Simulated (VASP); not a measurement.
```
CELL_PARAMETERS angstrom
      0.00000     2.99344     2.82744
      2.90009     0.00000     2.82744
      2.90009     2.99344     0.00000
ATOMIC_POSITIONS crystal
  Cd 0.00000 0.00000 0.00000
  S  0.24247 0.25753 0.25753
```

The numbers are results of PBE GGA, VASP's PBE PAW potentials (set 64) (plane waves; VASP), not measurements. Settings: 400 eV cut-off, 7×7×7 Γ-centred mesh, Gaussian smearing of 0.050 eV, potentials Cd S.

**Question.** Give the stress tensor in GPa (positive for a compressed cell).

**Answer.** 
```
 3.56   0.00   0.00
 0.00   3.02  -1.08
 0.00  -1.08   3.92
```
The pressure is its mean diagonal, 3.50 GPa.

The compound is CdS in the zinc blende structure, a metastable form; wurtzite is the usual one. The cell was not relaxed at this level, atoms are displaced from their ideal sites.
